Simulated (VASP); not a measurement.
# BiN: structure and properties in VASP

Aim: relax BiN, then compute properties on the relaxed cell. The steps: rough relaxation of the start cell, relaxing cell and atoms (LDA), single point with fields (LDA), bands along the symmetry lines (LDA), total and projected DOS (LDA), bands along the symmetry lines (HSE06), bands along the symmetry lines (r2SCAN) and bands along the symmetry lines (LDA), changed input. The cell is invented: it takes the structure of a Materials Project entry for GaN (space group 216 there), with some of its atoms replaced by other elements, volume scaled by an estimate. It may not be a known or stable phase.

Calculated with VASP 6.6.1; LDA; plane waves and PAW (Bi_d, N), in the first sound run; inputs show where later runs differ.

Most raw output is cut from this account.

## 1. The starting structure

Before any relaxation, the start is as follows. It takes space group F-43m (No. 216, cubic). Conventional cell: a = 5.032 Å, b = 5.032 Å, c = 5.032 Å, α = 90.00°, β = 90.00°, γ = 90.00°. Nearest to Bi lie 4 N at 2.18 Å. Nearest to N lie 4 Bi at 2.18 Å. It derives from GaN. it takes the structure of a Materials Project entry for GaN (space group 216 there), with some of its atoms replaced by other elements, volume scaled by an estimate. Farther neighbours and most contacts between anions are not listed.

Coordinates:

```xyz
2
Lattice="0.0000 2.5162 2.5162 2.5162 0.0000 2.5162 2.5162 2.5162 0.0000" Properties=species:S:1:pos:R:3 pbc="T T T"
Bi    0.0000    0.0000    0.0000
N     1.2581    1.2581    1.2581
```

## 2. Rough relaxation of the start cell

The start is only an estimate, so a cheap relaxation brings it near a minimum before any careful run. LDA, the lowest rung, knows the local density alone.

The input, INCAR:

```
SYSTEM = BiN
PREC = Normal
ENCUT = 520
EDIFF = 1E-05
NELM = 60
ISMEAR = 0
SIGMA = 0.05
LREAL = .FALSE.
ALGO = Fast
GGA = CA
NBANDS = 16
LORBIT = 11
LWAVE = .FALSE.
LCHARG = .FALSE.
IBRION = 2
NSW = 40
ISIF = 3
EDIFFG = -0.04
```

The input, POSCAR:

```
BiN
1.0
    0.0000000000      2.5161530000      2.5161530000
    2.5161530000      0.0000000000      2.5161530000
    2.5161530000      2.5161530000      0.0000000000
Bi N
1 1
Direct
    0.0000000000      0.0000000000      0.0000000000
    0.2500000000      0.2500000000      0.2500000000
```

The input, KPOINTS:

```
Automatic mesh
0
Gamma
6 6 6
0 0 0
```

Potentials, in the order of the species: Bi_d and N (LDA family, release 64).

Started as:

```
> mpirun -np 1 vasp_std
```

Run time: 6 s. Hardware: 1 MPI rank of Intel Xeon 6975P-C (Granite Rapids), shared host; peak memory 0.12 GiB.

The k-mesh is coarse for a metal. This relaxation is a rough one on cheap settings, only to bring the start near its minimum. After so large a change of volume the plane waves of the start cell no longer fit, so the final stress carries a basis-set error. The run keeps the 24 symmetry operations of its start, so it cannot find a distortion of lower symmetry.

Relaxation path:

| step | energy less that of the first step (eV) | largest force (eV/Å) | pressure (GPa) | volume (Å³) |
| --- | --- | --- | --- | --- |
| 1 | 0.0000 | 0.0000 | 37.50 | 31.86 |
| 2 | -0.0164 | 0.0000 | -17.09 | 52.33 |
| 3 | -0.8106 | 0.0000 | -0.96 | 40.60 |
| 4 | -0.8118 | 0.0000 | -0.29 | 40.30 |

| conventional cell, symmetrised | before | after | change |
| --- | --- | --- | --- |
| a (Å) | 5.032 | 5.442 | +8.1 % |
| b (Å) | 5.032 | 5.442 | +8.1 % |
| c (Å) | 5.032 | 5.442 | +8.1 % |
| volume (Å³/atom) | 15.93 | 20.15 | +26.5 % |

Final coordinates:

```xyz
2
Lattice="0.0000 2.7212 2.7212 2.7212 0.0000 2.7212 2.7212 2.7212 0.0000" Properties=species:S:1:pos:R:3 pbc="T T T"
Bi    0.0000    0.0000    0.0000
N     1.3606    1.3606    1.3606
```

This step gave:

| Item | Value |
| --- | --- |
| electrons | 20 |
| bands | 16 |
| irreducible k-points | 16 |
| symmetry operations | 24 |
| free energy (TOTEN) | -12.01 eV |
| energy at zero smearing | -12.01 eV |
| Fermi energy | 6.876 eV |
| pressure | -0.2885 GPa |
| metallic | yes |
| SCF cycles over all ionic steps | 42 |

It ends with forces that vanish by symmetry and a pressure of -0.29 GPa.

## 3. Relaxing cell and atoms (LDA)

Properties are meant for the cell that this level of theory prefers, so cell and atoms are relaxed first (ISIF = 3) until forces and stress are small; EDIFFG sets the threshold.

The input, INCAR:

```
SYSTEM = BiN
PREC = Accurate
ENCUT = 520
EDIFF = 1E-06
NELM = 100
ISMEAR = 0
SIGMA = 0.05
LREAL = .FALSE.
ALGO = Normal
GGA = CA
NBANDS = 16
LORBIT = 11
LWAVE = .FALSE.
LCHARG = .FALSE.
IBRION = 2
NSW = 60
ISIF = 3
EDIFFG = -0.01
```

The input, POSCAR:

```
BiN
1.0
    0.0000000000      2.7212169410      2.7212169410
    2.7212169410      0.0000000000      2.7212169410
    2.7212169410      2.7212169410      0.0000000000
Bi N
1 1
Direct
    0.0000000000      0.0000000000      0.0000000000
    0.2500000000      0.2500000000      0.2500000000
```

The input, KPOINTS:

```
Automatic mesh
0
Gamma
7 7 7
0 0 0
```

Started as:

```
> mpirun -np 1 vasp_std
```

Wall time 11 s (1 MPI rank); peak memory 0.15 GiB.

Little changed from the start: no atom moved by 0.005 Å and no cell edge by 0.1 %.

This step gave:

```yaml
irreducible_k_points: 20
free_energy_toten: -12.00 eV
energy_at_zero_smearing: -11.99 eV
fermi_energy: 6.745 eV
pressure: -0.02235 GPa
scf_cycles_over_all_ionic_steps: 24
```

It ends with forces that vanish by symmetry and a pressure of -0.02 GPa.

## 4. Single point with fields (LDA)

The relaxed cell gets a fresh self-consistent run, on a basis set for its own volume, to fix the density and to check the remaining stress.

INCAR: that of step 3 with these lines changed.

```diff
@@ -13,6 +13,5 @@
 LWAVE = .FALSE.
-LCHARG = .FALSE.
-IBRION = 2
-NSW = 60
-ISIF = 3
-EDIFFG = -0.01
+LCHARG = .TRUE.
+ISIF = 2
+LELF = .TRUE.
+LVHAR = .TRUE.
```

The input, POSCAR:

```
BiN
1.0
    0.0000000000      2.7237523278      2.7237523278
    2.7237523278      0.0000000000      2.7237523278
    2.7237523278      2.7237523278      0.0000000000
Bi N
1 1
Direct
    0.0000000000      0.0000000000      0.0000000000
    0.2500000000      0.2500000000      0.2500000000
```

KPOINTS is that of step 3.

Started as:

```
> mpirun -np 1 vasp_std
```

Elapsed: 6.2 s, on 1 MPI rank; peak memory 0.15 GiB.

This step gave:

- SCF cycles: 12
- Fermi energy: 6.744 eV
- pressure: 0.03303 GPa

Valence electrons inside each PAW sphere by angular momentum. Sphere charges, by row:

| atom | s (e) | p (e) | d (e) | tot (e) |
| --- | --- | --- | --- | --- |
| Bi1 | 1.601 | 1.119 | 9.983 | 12.7 |
| N2 | 1.319 | 2.218 | 0 | 3.537 |

ELF in the ac plane of a cell with a along [110], b along [-110] and c along [001] of the cube at fractional y = 0.000, with atoms of Bi and N within 0.2 Å of it. It is the smooth field of the valence electrons, not physical close to the nuclei.

Ten even steps from '0' (0.02) to '9' (0.79), each cell a mean:
```
3364454355333644543553
5554899645555548996455
5447989954554479899545
3249946963332499469633
1148989962111489899621
0036899741000368997410
0013455420000134554200
0001122100000011221000
0000010000000000100000
0000000000000000000000
2110000011221100000112
4432000123444320001234
6654101356666541013566
3575211366435752113664
6364222365363642223653
```
Columns run along a (7.7 Å), rows up along c (5.4 Å), edges of the conventional cell, whose origin can differ from the input's. Atoms in or near the plane, at fractional coordinates: Bi at (0.50, 0.00), Bi at (0.00, 0.00), N at (0.75, 0.75), N at (0.25, 0.75).

Valence density in the ac plane of a cell with a along [110], b along [-110] and c along [001] of the cube at fractional y = 0.000, with atoms of Bi and N within 0.2 Å of it. It is the smooth field of the valence electrons, not physical close to the nuclei.

Ten steps, logarithmic in the rise over the least value, from '0' (0.02 × 1e0 e/Å³) to '9' (9.36 × 1e0 e/Å³), each cell a mean:
```
9863222347998632223479
7643454445776434544457
4434677533444346775334
2224777632222247776322
0124677531001246775310
0012454320000124543200
0001222210000012222100
0000111100000001111000
0000000000000000000000
0000000000000000000000
1100000001111000000011
3211000012332110000123
6532000124565320001245
8753101246887531012468
9863111247998631112479
```
Columns run along a (7.7 Å), rows up along c (5.4 Å), edges of the conventional cell, whose origin can differ from the input's. Atoms in or near the plane, at fractional coordinates: Bi at (0.50, 0.00), Bi at (0.00, 0.00), N at (0.75, 0.75), N at (0.25, 0.75).

Electrostatic potential energy in the ac plane of a cell with a along [110], b along [-110] and c along [001] of the cube at fractional y = 0.000, with atoms of Bi and N within 0.2 Å of it. With pseudopotentials it is smooth inside the atoms' cores, unlike the true potential.

Ten even steps from '0' (-91 eV) to '9' (4 eV), each cell a mean:
```
0058999972000589999720
2479989985224799899852
7899645898778996458987
9999554799999995547999
9999645899999996458999
9999988999999999889999
9999999999999999999999
9999999999999999999999
9999999999999999999999
9999999999999999999999
9999999999999999999999
8999999999889999999998
5689999997556899999975
0269999984102699999841
0048999962000489999620
```
Columns run along a (7.7 Å; values clipped at the 3rd and 97th percentile), rows up along c (5.4 Å), edges of the conventional cell, whose origin can differ from the input's. Atoms in or near the plane, at fractional coordinates: Bi at (0.50, 0.00), Bi at (0.00, 0.00), N at (0.75, 0.75), N at (0.25, 0.75).

In this run the pressure is 0.03 GPa, small enough to go on.

## 5. Bands along the symmetry lines (LDA)

Levels along the symmetry lines show where the bands peak and cross; KPOINTS_OPT computes them in the converged potential.

The input, INCAR:

```
SYSTEM = BiN
PREC = Accurate
ENCUT = 520
EDIFF = 1E-06
NELM = 100
ISMEAR = 0
SIGMA = 0.05
LREAL = .FALSE.
ALGO = Normal
GGA = CA
NBANDS = 22
LORBIT = 11
LWAVE = .FALSE.
LCHARG = .FALSE.
```

POSCAR is that of step 4.

KPOINTS is that of step 4.

The input, KPOINTS_OPT:

```
Line mode
16
Line-mode
Reciprocal
  0.00000000   0.00000000   0.00000000 GAMMA
  0.50000000   0.00000000   0.50000000 X

  0.50000000   0.00000000   0.50000000 X
  0.50000000   0.25000000   0.75000000 W

  0.50000000   0.25000000   0.75000000 W
  0.37500000   0.37500000   0.75000000 K

  0.37500000   0.37500000   0.75000000 K
  0.00000000   0.00000000   0.00000000 GAMMA

  0.00000000   0.00000000   0.00000000 GAMMA
  0.50000000   0.50000000   0.50000000 L

  0.50000000   0.50000000   0.50000000 L
  0.62500000   0.25000000   0.62500000 U

  0.62500000   0.25000000   0.62500000 U
  0.50000000   0.25000000   0.75000000 W

  0.50000000   0.25000000   0.75000000 W
  0.50000000   0.50000000   0.50000000 L

  0.50000000   0.50000000   0.50000000 L
  0.37500000   0.37500000   0.75000000 K

  0.62500000   0.25000000   0.62500000 U
  0.50000000   0.00000000   0.50000000 X
```

Started as:

```
> mpirun -np 1 vasp_std
```

It took 43 s on 1 MPI rank; peak memory 0.16 GiB.

Spin-orbit coupling is off here; with elements this heavy it splits and shifts levels by tenths of an eV or more.

This step gave:

* SCF cycles: 14
* bands: 22
* Fermi energy: 6.745 eV
* pressure: 0.01993 GPa

Electronic bands along the path, in eV, zero at the Fermi level; # counts the bands kept:

| point | #1 | #2 | #3 | #4 | #5 | #6 | #7 | #8 |
| --- | --- | --- | --- | --- | --- | --- | --- | --- |
| Γ | -6.93 | -2.26 | -2.26 | -2.26 | 2.94 | 2.94 | 2.94 | 6.31 |
| 0.53 of the way | -8.92 | -3.61 | -3.61 | -0.96 | 0.14 | 4.42 | 4.42 | 6.26 |
| X | -11.05 | -4.42 | -4.42 | -1.00 | -0.42 | 5.57 | 5.57 | 5.70 |
| 0.53 of the way | -11.02 | -4.85 | -4.70 | 0.00 | 0.12 | 4.23 | 5.39 | 6.27 |
| W | -11.00 | -5.12 | -4.90 | 0.30 | 1.86 | 2.35 | 5.34 | 6.79 |
| 0.47 of the way | -10.95 | -5.29 | -4.49 | -0.02 | 1.24 | 3.24 | 5.28 | 6.67 |
| K | -10.92 | -5.40 | -4.04 | -0.58 | 1.05 | 4.10 | 5.01 | 6.46 |
| 0.47 of the way | -9.13 | -4.36 | -2.84 | -1.42 | 1.99 | 3.18 | 3.71 | 9.10 |
| Γ | -6.93 | -2.26 | -2.26 | -2.26 | 2.94 | 2.94 | 2.94 | 6.31 |
| 0.47 of the way | -8.29 | -2.69 | -2.69 | -2.51 | 2.10 | 3.43 | 3.43 | 7.93 |
| L | -10.34 | -3.14 | -3.14 | -3.06 | 2.87 | 3.69 | 3.69 | 7.43 |
| 0.53 of the way | -10.50 | -5.02 | -3.54 | -1.08 | 2.11 | 3.29 | 4.30 | 7.92 |
| U | -10.92 | -5.40 | -4.04 | -0.58 | 1.05 | 4.10 | 5.01 | 6.46 |
| 0.47 of the way | -10.95 | -5.32 | -4.41 | -0.12 | 1.19 | 3.40 | 5.25 | 6.63 |
| W | -11.00 | -5.12 | -4.90 | 0.30 | 1.86 | 2.35 | 5.34 | 6.79 |
| 0.53 of the way | -10.50 | -4.99 | -3.66 | -0.95 | 2.29 | 2.89 | 4.46 | 8.00 |
| L | -10.34 | -3.14 | -3.14 | -3.06 | 2.87 | 3.69 | 3.69 | 7.43 |
| 0.47 of the way | -10.45 | -4.84 | -3.46 | -1.27 | 2.29 | 3.26 | 4.18 | 8.12 |
| K | -10.92 | -5.40 | -4.04 | -0.58 | 1.05 | 4.10 | 5.01 | 6.46 |
| jump to U | -10.92 | -5.40 | -4.04 | -0.58 | 1.05 | 4.10 | 5.01 | 6.46 |
| 0.53 of the way | -11.03 | -4.80 | -4.33 | -0.71 | -0.10 | 5.10 | 5.43 | 5.89 |
| X | -11.05 | -4.42 | -4.42 | -1.00 | -0.42 | 5.57 | 5.57 | 5.70 |

Of the projections kept (Bi, N), the largest for each band there; the rest of the weight can lie on other orbitals:

| point | #1 | #2 | #3 | #4 | #5 | #6 | #7 | #8 |
| --- | --- | --- | --- | --- | --- | --- | --- | --- |
| Γ | Bi 0.52 | N 0.82 | N 0.82 | N 0.82 | Bi 0.95 | Bi 0.95 | Bi 0.95 | Bi 0.98 |
| X | Bi 0.92 | N 0.59 | N 0.59 | Bi 0.81 | N 0.68 | Bi 0.51 | Bi 0.51 | N 0.78 |
| W | Bi 0.93 | Bi 0.51 | N 0.57 | N 0.79 | N 0.68 | Bi 0.80 | N 0.71 | Bi 0.97 |
| K | Bi 0.89 | Bi 0.50 | N 0.62 | N 0.54 | N 0.64 | N 0.55 | Bi 0.58 | Bi 0.67 |
| Γ | Bi 0.52 | N 0.82 | N 0.82 | N 0.82 | Bi 0.95 | Bi 0.95 | Bi 0.95 | Bi 0.98 |
| L | Bi 0.75 | N 0.70 | N 0.70 | Bi 0.56 | N 0.80 | Bi 0.81 | Bi 0.81 | Bi 0.73 |

There is no gap at this level.

## 6. Total and projected DOS (LDA)

Here the states are counted by energy and projected on the atoms. The mesh is finer than in the run before.

INCAR: that of step 5 with these lines changed.

```diff
@@ -5,3 +5,3 @@
 NELM = 100
-ISMEAR = 0
+ISMEAR = -5
 SIGMA = 0.05
@@ -14 +14,2 @@
 LCHARG = .FALSE.
+NEDOS = 2001
```

POSCAR is that of step 5.

The input, KPOINTS:

```
Automatic mesh
0
Gamma
10 10 10
0 0 0
```

Started as:

```
> mpirun -np 1 vasp_std
```

Elapsed: 19 s, on 1 MPI rank; peak memory 0.17 GiB.

With tetrahedra the forces and stress of a metal are not exact derivatives of the energy.

This step gave:

```
SCF cycles             : 15
irreducible k-points   : 47
free energy (TOTEN)    : -12.01 eV
Fermi energy           : 6.648 eV
pressure               : -0.1981 GPa
DOS at the Fermi level : 0.6931 states/eV/cell
```

The density of states has structure finer than the step of the table below, so its rows give means over 0.5 eV, whole bins alone (the curve runs from -12.0 to 7.98 eV). Peaks (eV: height): total -5.16: 1.98, -4.23: 2.16, -0.51: 1.77, 3.53: 3.59; N p -4.23: 0.694, -3.15: 0.680, -0.51: 0.563, 3.53: 0.537; Bi p -5.16: 0.465, -4.23: 0.462, 2.01: 0.276, 3.53: 1.42; Bi s -10.78: 1.10, -0.51: 0.159.

States under -12.0 eV and over 8.0 eV are left out. Density of states against energy, zero at the Fermi level; means over each step; values in states/eV/cell:

| energy (eV) | total | N p | Bi p | Bi s |
| --- | --- | --- | --- | --- |
| -11.5 | 0 | 0 | 0 | 0 |
| -11.0 | 0.376 | 0.0217 | 0.00192 | 0.254 |
| -10.5 | 1.30 | 0.0739 | 0.0238 | 0.776 |
| -10.0 | 0.939 | 0.0534 | 0.0288 | 0.487 |
| -9.5 | 0.510 | 0.0277 | 0.0152 | 0.245 |
| -9.0 | 0.341 | 0.0175 | 0.00948 | 0.154 |
| -8.5 | 0.241 | 0.0113 | 0.00581 | 0.105 |
| -8.0 | 0.164 | 0.00660 | 0.00307 | 0.0696 |
| -7.5 | 0.0994 | 0.00281 | 0.00116 | 0.0415 |
| -7.0 | 0.0279 | 4.2e-4 | 1.4e-4 | 0.0117 |
| -6.5 | 0 | 0 | 0 | 0 |
| -6.0 | 0 | 0 | 0 | 0 |
| -5.5 | 0.137 | 0.0343 | 0.0322 | 9.1e-4 |
| -5.0 | 1.45 | 0.377 | 0.334 | 0.0154 |
| -4.5 | 1.39 | 0.411 | 0.300 | 0.0181 |
| -4.0 | 1.74 | 0.587 | 0.357 | 0.0153 |
| -3.5 | 1.63 | 0.620 | 0.302 | 0.00878 |
| -3.0 | 1.22 | 0.518 | 0.194 | 0.00393 |
| -2.5 | 0.494 | 0.219 | 0.0605 | 0.00854 |
| -2.0 | 0.442 | 0.165 | 0.0540 | 0.0303 |
| -1.5 | 0.713 | 0.274 | 0.0821 | 0.0562 |
| -1.0 | 0.929 | 0.354 | 0.101 | 0.0856 |
| -0.5 | 1.39 | 0.463 | 0.169 | 0.128 |
| 0.0 | 0.713 | 0.261 | 0.0634 | 0.0781 |
| 0.5 | 0.361 | 0.0831 | 0.0626 | 0.0244 |
| 1.0 | 0.522 | 0.108 | 0.107 | 0.0227 |
| 1.5 | 0.800 | 0.176 | 0.162 | 0.0261 |
| 2.0 | 1.30 | 0.318 | 0.250 | 0.0349 |
| 2.5 | 0.718 | 0.210 | 0.125 | 0.0115 |
| 3.0 | 1.09 | 0.218 | 0.327 | 0.0133 |
| 3.5 | 2.25 | 0.370 | 0.836 | 0.0111 |
| 4.0 | 1.64 | 0.287 | 0.638 | 0.00128 |
| 4.5 | 1.29 | 0.293 | 0.473 | 3.2e-4 |
| 5.0 | 1.16 | 0.341 | 0.374 | 1.1e-4 |
| 5.5 | 0.595 | 0.206 | 0.158 | 4.2e-5 |
| 6.0 | 0.196 | 0.0335 | 0.0187 | 0 |
| 6.5 | 0.493 | 0.0567 | 0.0676 | 2.9e-4 |
| 7.0 | 0.745 | 0.0533 | 0.122 | 0.00246 |
| 7.5 | 0.764 | 0.0474 | 0.108 | 0.00860 |

The finer mesh and the other smearing move the Fermi level by -0.10 eV from the 7×7×7 run, one measure of the sampling error in the zero of the bands above. Of the states within 0.3 eV of the Fermi level, the largest shares in the PAW spheres are N p 36 %, Bi s 11 % and Bi p 9 %. The rest lies in smaller channels or between the spheres.

## 7. A semilocal run for the hybrid's start

This step: PBE; plane waves and PAW (Bi_d, N); invented cell (VASP 6.6.1).

A hybrid converges badly from random orbitals, so a cheap semilocal run writes a WAVECAR on the same mesh first.

The input, INCAR:

```
SYSTEM = BiN
PREC = Accurate
ENCUT = 520
EDIFF = 1E-05
NELM = 100
ISMEAR = 0
SIGMA = 0.05
LREAL = .FALSE.
ALGO = Normal
GGA = PE
NBANDS = 16
LORBIT = 11
LWAVE = .TRUE.
LCHARG = .FALSE.
```

POSCAR is that of step 6.

The input, KPOINTS:

```
Automatic mesh
0
Gamma
4 4 4
0 0 0
```

Started as:

```
> mpirun -np 1 vasp_std
```

It took 3.2 s on 1 MPI rank; peak memory 0.16 GiB.

The PAW data sets were made with LDA, a small mismatch for this functional. At this level the cell is under a pressure of 5.0 GPa, so at these settings it is away from equilibrium.

This step gave:

* SCF cycles: 12
* bands: 16
* irreducible k-points: 8
* free energy (TOTEN): -10.60 eV
* energy at zero smearing: -10.60 eV
* Fermi energy: 7.353 eV
* pressure: 5.034 GPa

[end of part 1 of 2]

[Lines on the potential files, build, host, timing and source positions are cut from VASP's logs without a mark.]

[Logs are printed without paths, hosts, clocks, repeated set-up lines and the standing remarks that a program may print on its own settings, such as how far it seeks lower states.]

[Hosts, paths, dates, database ids (printed as entryN), source tags and the programs' standing remarks are cut or masked in the printed files.]

[A measured line is paired with the nearest computed mode of its activity, which favours agreement.]

[In band tables of VASP the shares of atoms and orbitals are scaled to a sum of 1 inside the atoms' spheres.]
